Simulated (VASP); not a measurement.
These are LDA (Ceperley-Alder, Perdew-Zunger), VASP's LDA PAW potentials (set 64) (plane waves; VASP) values and carry that method's errors.

A VASP calculation is set up with these files.

### INCAR
```
SYSTEM = PbSe
PREC = Accurate; ENCUT = 500; LREAL = .FALSE.
LASPH = .TRUE.
EDIFF = 1E-6; NELM = 100; ALGO = Normal
LMAXMIX = 4
ISMEAR = 0; SIGMA = 0.05
IBRION = 2; NSW = 40; ISIF = 3
EDIFFG = -0.02; PSTRESS = 300
LWAVE = .FALSE.; LCHARG = .FALSE.
```

POSCAR:
```
PbSe
1
   -0.0000000000     2.7540901011     2.7540901011
    2.7540901011     0.0000000000     2.7540901011
    2.7540901011     2.7540901011    -0.0000000000
Pb Se
1 1
Direct
  0.0000000000   1.0000000000   1.0000000000
  0.5000000000   0.5000000000   0.5000000000
```

File KPOINTS:
```
Regular mesh
0
Gamma
 8 8 8
```

POTCAR, in this order: Pb_d Se (LDA.64 set). Program: vasp_std.

Output of the run:

OSZICAR:
```
       N       E                     dE             d eps       ncg     rms          rms(c)
DAV:   1     0.156524893813E+03    0.15652E+03   -0.99439E+03   824   0.157E+03
DAV:   2     0.197234412251E+01   -0.15455E+03   -0.15098E+03   860   0.373E+02
DAV:   3    -0.846165743869E+01   -0.10434E+02   -0.10305E+02  1094   0.100E+02
DAV:   4    -0.867078417133E+01   -0.20913E+00   -0.20906E+00   850   0.156E+01
DAV:   5    -0.867738140622E+01   -0.65972E-02   -0.65971E-02  1122   0.290E+00    0.503E+00
DAV:   6    -0.850582076842E+01    0.17156E+00   -0.32425E-01  1204   0.686E+00    0.314E+00
DAV:   7    -0.848721434677E+01    0.18606E-01   -0.10348E-01  1100   0.247E+00    0.105E+00
DAV:   8    -0.848541174961E+01    0.18026E-02   -0.10154E-02  1086   0.146E+00    0.194E-01
DAV:   9    -0.848532941471E+01    0.82335E-04   -0.64359E-04  1012   0.351E-01    0.710E-02
DAV:  10    -0.848533010281E+01   -0.68810E-06   -0.99174E-05  1086   0.139E-01    0.130E-02
DAV:  11    -0.848532828396E+01    0.18188E-05   -0.13030E-05  1146   0.514E-02    0.124E-02
DAV:  12    -0.848532848833E+01   -0.20437E-06   -0.12416E-06   600   0.104E-02
   1 F= -.66229660E+00 E0= -.66229660E+00  d E =-.662297E+00
```

**OUTCAR**
```
------------------------ aborting loop because EDIFF is reached ----------------------------------------
  FORCE on cell =-STRESS in cart. coord.  units (eV):
  Direction    XX          YY          ZZ          XY          YZ          ZX
  --------------------------------------------------------------------------------------
  Total        7.8036104      7.8036104      7.8036104      0.0000000     -0.0000000      0.0000000
  in kB      299.2552198    299.2552198    299.2552198      0.0000000     -0.0000000      0.0000000
  external PRESSURE =      -0.7447802 kB  Pullay stress =     300.0000000 kB
  volume of cell :       41.78
      direct lattice vectors                 reciprocal lattice vectors
     0.000000000  2.754090101  2.754090101    -0.181548164  0.181548164  0.181548164
     2.754090101  0.000000000  2.754090101     0.181548164 -0.181548164  0.181548164
     2.754090101  2.754090101  0.000000000     0.181548164  0.181548164 -0.181548164
  FREE ENERGIE OF THE ION-ELECTRON SYSTEM (eV)
  ---------------------------------------------------
  free  energy   TOTEN  =        -8.4853284883 eV

  energy  without entropy=       -8.4853284883  energy(sigma->0) =       -8.48532849
  enthalpy is  TOTEN    =        -0.6622965956 eV   P V=        7.8230318928

 reached required accuracy - stopping structural energy minimisation
```
(Selected blocks of OUTCAR.)

The compound is PbSe in the rock salt structure. It was relaxed first under an external pressure of 30 GPa. Real PbSe leaves the rock salt structure well below this pressure; here the symmetry of the starting cell holds it, so this is a hypothetical compressed phase.
